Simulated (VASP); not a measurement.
Method: PBE GGA, VASP's PBE PAW potentials (set 64) (plane waves; VASP).

VASP input:

### KPOINTS
```
Automatic mesh
0
Gamma
6 6 1
0 0 0
```

POSCAR:
```
TiSe2
1
    3.5433350000     0.0000000000     0.0000000000
   -1.7716680000     3.0686190000     0.0000000000
    0.0000000000     0.0000000000     6.9400090000
Ti Se
1 2
Direct
  0.0000000000   0.0000000000   0.5000000000
  0.3333330000   0.6666670000   0.7118160000
  0.6666670000   0.3333330000   0.2881840000
```

### INCAR
```
LCHARG  =  .FALSE.
ENCUT  =  300
ALGO  =  Normal
LWAVE  =  .FALSE.
PREC  =  Accurate
SYSTEM  =  TiSe2
SIGMA  =  0.136   ! width (eV)
LASPH  =  .TRUE.   ! aspherical one-centre terms
LMAXMIX  =  4
EDIFF  =  1E-6
ISMEAR  =  0   ! Gaussian
ISIF  =  2
LREAL  =  .FALSE.   ! projection in real space or not
GGA  =  PE   ! PBE
NELM  =  100
```

POTCAR, in this order: Ti_sv Se (PBE.64 set). Program: vasp_std.

The resulting files:

### OSZICAR
```
       N       E                     dE             d eps       ncg     rms          rms(c)
DAV:   1     0.166654790557E+03    0.16665E+03   -0.93355E+03   224   0.102E+03
DAV:   2    -0.357229703804E+01   -0.17023E+03   -0.16939E+03   272   0.308E+02
DAV:   3    -0.204856122819E+02   -0.16913E+02   -0.16888E+02   424   0.885E+01
DAV:   4    -0.211321220527E+02   -0.64651E+00   -0.64635E+00   280   0.162E+01
DAV:   5    -0.211703362267E+02   -0.38214E-01   -0.38214E-01   352   0.271E+00    0.128E+01
DAV:   6    -0.195614500841E+02    0.16089E+01   -0.41986E+01   304   0.480E+01    0.113E+01
DAV:   7    -0.184543043278E+02    0.11071E+01   -0.26069E+01   328   0.341E+01    0.526E+00
DAV:   8    -0.181553950978E+02    0.29891E+00   -0.47369E+00   280   0.159E+01    0.219E+00
DAV:   9    -0.180942287102E+02    0.61166E-01   -0.46027E-01   280   0.537E+00    0.511E-01
DAV:  10    -0.180951829783E+02   -0.95427E-03   -0.27066E-02   312   0.118E+00    0.189E-01
DAV:  11    -0.180956745385E+02   -0.49156E-03   -0.10063E-02   312   0.682E-01    0.148E-01
DAV:  12    -0.180953273978E+02    0.34714E-03   -0.21673E-03   312   0.320E-01    0.407E-02
DAV:  13    -0.180953191978E+02    0.82000E-05   -0.15004E-04   312   0.691E-02    0.108E-02
DAV:  14    -0.180953341067E+02   -0.14909E-04   -0.23489E-05   224   0.293E-02    0.549E-03
DAV:  15    -0.180953336960E+02    0.41078E-06   -0.10524E-05   312   0.205E-02    0.605E-03
DAV:  16    -0.180953327078E+02    0.98817E-06   -0.43442E-06   208   0.146E-02
   1 F= -.18095333E+02 E0= -.18089180E+02  d E =-.123060E-01
```

### OUTCAR
```
------------------------ aborting loop because EDIFF is reached ----------------------------------------
  FORCE on cell =-STRESS in cart. coord.  units (eV):
  Direction    XX          YY          ZZ          XY          YZ          ZX
  --------------------------------------------------------------------------------------
  Total        1.4728097      1.4728105      2.3485684     -0.0000002      0.0000000      0.0000000
  in kB       31.2710156     31.2710335     49.8653171     -0.0000051      0.0000000      0.0000000
  external PRESSURE =      37.4691221 kB  Pullay stress =       0.0000000 kB
  volume of cell :       75.46
      direct lattice vectors                 reciprocal lattice vectors
     3.543335000  0.000000000  0.000000000     0.282219999  0.162939792  0.000000000
    -1.771668000  3.068619000  0.000000000     0.000000000  0.325879492  0.000000000
     0.000000000  0.000000000  6.940009000     0.000000000  0.000000000  0.144092032
  FREE ENERGIE OF THE ION-ELECTRON SYSTEM (eV)
  ---------------------------------------------------
  free  energy   TOTEN  =       -18.0953327078 eV

  energy  without entropy=      -18.0830267376  energy(sigma->0) =      -18.08917972
```
(Selected blocks of OUTCAR.)

At this cut-off the stress carries a Pulay error, which pulls relaxed volumes low. The cell holds a wide vacuum, so values per volume refer to the whole cell.

The cell is a sheet with vacuum, built from a generated structure.
